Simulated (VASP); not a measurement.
Computed with PBEsol GGA, VASP's PBE PAW potentials (set 64) (plane waves; VASP).

Input for VASP

KPOINTS:
```
Automatic mesh
0
Gamma
4 4 4
0 0 0
```

INCAR:
```
! general
SYSTEM=SiS2
PREC  =Accurate
ENCUT =300
LREAL =.FALSE.
LASPH =.TRUE.   ! aspherical one-centre terms

! electronic loop
EDIFF =1E-6   ! SCF stop (eV)
NELM  =100
ALGO  =Normal

! smearing
ISMEAR=0   ! Gaussian
SIGMA =0.01   ! width (eV)

! functional
GGA   =PS

! ions
ISIF  =2   ! forces and stress, cell fixed

! output
LWAVE =.FALSE.
LCHARG=.FALSE.
```

File POSCAR:
```
SiS2
1
   -2.8746900000     4.9104500000     2.7743550000
    2.8746900000    -4.9104500000     2.7743550000
    2.8746900000     4.9104500000    -2.7743550000
Si S
2 4
Direct
  0.7500000000   0.7500000000   0.0000000000
  0.2500000000   0.2500000000   0.0000000000
  0.8847500000   0.7985600000   0.6833100000
  0.1152500000   0.2014400000   0.3166900000
  0.6152500000   0.2985600000   0.9138100000
  0.3847500000   0.7014400000   0.0861900000
```

POTCAR, in this order: Si S (PBE.64 set). Program: vasp_std.

The resulting files:

**OUTCAR**
```
 ion  position               nearest neighbor table
   1  0.750  0.750  0.000-   5 2.13   4 2.13   3 2.13   6 2.13   2 2.77   2 2.77
   2  0.250  0.250  0.000-   6 2.13   4 2.13   3 2.13   5 2.13   1 2.77   1 2.77
   3  0.885  0.799  0.683-   1 2.13   2 2.13
   4  0.115  0.201  0.317-   1 2.13   2 2.13
   5  0.615  0.299  0.914-   1 2.13   2 2.13
   6  0.385  0.701  0.086-   2 2.13   1 2.13
  LATTYP: Found a body centered orthorhombic cell.
 ALAT       =     5.5487100000
 B/A-ratio  =     1.0361651627
 C/A-ratio  =     1.7699429237
 Subroutine PRICEL returns:
 Original cell was already a primitive cell.
 Subroutine GETGRP returns: Found  8 space group operations
The static configuration has the point symmetry C_2h.
 The point group associated with its full space group is D_2h.
The dynamic configuration has the point symmetry C_2h.
 Subroutine INISYM returns: Found  8 space group operations
 Subroutine IBZKPT returns following result:
 Found     18 irreducible k-points:

 Following reciprocal coordinates:
            Coordinates               Weight
  0.000000  0.000000  0.000000      1.000000
  0.250000  0.000000  0.000000      4.000000
  0.500000  0.000000  0.000000      2.000000
  0.000000  0.250000  0.000000      4.000000
  0.250000  0.250000  0.000000      8.000000
  0.500000  0.250000 -0.000000      8.000000
 -0.250000  0.250000  0.000000      4.000000
  0.000000  0.500000  0.000000      2.000000
  0.250000  0.500000 -0.000000      8.000000
  0.500000  0.500000  0.000000      2.000000
  0.250000  0.250000  0.250000      2.000000
 -0.250000  0.250000  0.250000      2.000000
  0.500000  0.500000  0.250000      4.000000
 -0.250000  0.500000  0.250000      4.000000
  0.250000 -0.250000  0.250000      2.000000
  0.500000 -0.250000  0.250000      4.000000
 -0.250000 -0.250000  0.250000      2.000000
...
```

OSZICAR:
```
       N       E                     dE             d eps       ncg     rms          rms(c)
DAV:   1     0.128362102845E+03    0.12836E+03   -0.97740E+03   720   0.859E+02
DAV:   2    -0.234939896700E+02   -0.15186E+03   -0.14729E+03  1044   0.185E+02
DAV:   3    -0.337655329595E+02   -0.10272E+02   -0.10219E+02   864   0.567E+01
DAV:   4    -0.339990477244E+02   -0.23351E+00   -0.23283E+00   960   0.974E+00
DAV:   5    -0.340045032870E+02   -0.54556E-02   -0.54541E-02   880   0.145E+00    0.181E+01
DAV:   6    -0.331242934873E+02    0.88021E+00   -0.14234E+00   852   0.584E+00    0.103E+01
DAV:   7    -0.329796513371E+02    0.14464E+00   -0.11067E+00   816   0.516E+00    0.268E+00
DAV:   8    -0.329746157146E+02    0.50356E-02   -0.11875E-01   836   0.198E+00    0.884E-01
DAV:   9    -0.329745918235E+02    0.23891E-04   -0.39536E-03   864   0.382E-01    0.440E-01
DAV:  10    -0.329746836063E+02   -0.91783E-04   -0.22415E-03   912   0.259E-01    0.100E-01
DAV:  11    -0.329746692408E+02    0.14366E-04   -0.16842E-04   864   0.854E-02    0.724E-02
DAV:  12    -0.329746743406E+02   -0.50998E-05   -0.16536E-05   840   0.228E-02    0.233E-02
DAV:  13    -0.329746927446E+02   -0.18404E-04   -0.21170E-05   840   0.274E-02    0.410E-02
DAV:  14    -0.329746919033E+02    0.84133E-06   -0.36846E-06   812   0.115E-02
   1 F= -.32974692E+02 E0= -.32974692E+02  d E =-.141958E-15
```

### OUTCAR
```
------------------------ aborting loop because EDIFF is reached ----------------------------------------
  FORCE on cell =-STRESS in cart. coord.  units (eV):
  Direction    XX          YY          ZZ          XY          YZ          ZX
  --------------------------------------------------------------------------------------
  Total        0.3479387      0.2901701      0.0462439     -0.0000000      0.0000000      0.0000000
  in kB        3.5585983      2.9677609      0.4729668     -0.0000000      0.0000000      0.0000000
  external PRESSURE =       2.3331087 kB  Pullay stress =       0.0000000 kB
  volume of cell :      156.65
      direct lattice vectors                 reciprocal lattice vectors
    -2.874690000  4.910450000  2.774355000     0.000000000  0.101823662  0.180222070
     2.874690000 -4.910450000  2.774355000     0.173931798  0.000000000  0.180222070
     2.874690000  4.910450000 -2.774355000     0.173931798  0.101823662  0.000000000
 POSITION                                       TOTAL-FORCE (eV/Angst)
 -----------------------------------------------------------------------------------
      0.00000      0.00000      4.16153        -0.000000      0.000000      0.000000
      0.00000      0.00000      1.38718        -0.000000      0.000000      0.000000
      1.71653      3.77859      2.77435        -0.144555     -0.153628     -0.000000
      1.15816      1.13186      0.00000         0.144555      0.153628      0.000000
      1.71653      6.04231      0.00000        -0.144555      0.153628      0.000000
      1.15816     -1.13186      2.77435         0.144555     -0.153628     -0.000000
 -----------------------------------------------------------------------------------
    total drift:                               -0.000000     -0.000000     -0.000000
  FREE ENERGIE OF THE ION-ELECTRON SYSTEM (eV)
  ---------------------------------------------------
  free  energy   TOTEN  =       -32.9746919033 eV

  energy  without entropy=      -32.9746919033  energy(sigma->0) =      -32.97469190
```
(Selected blocks of OUTCAR.)

The structure comes from a computed database's SiS2 entry; how it stands against other phases isn't given here. The cell was not relaxed at this level.
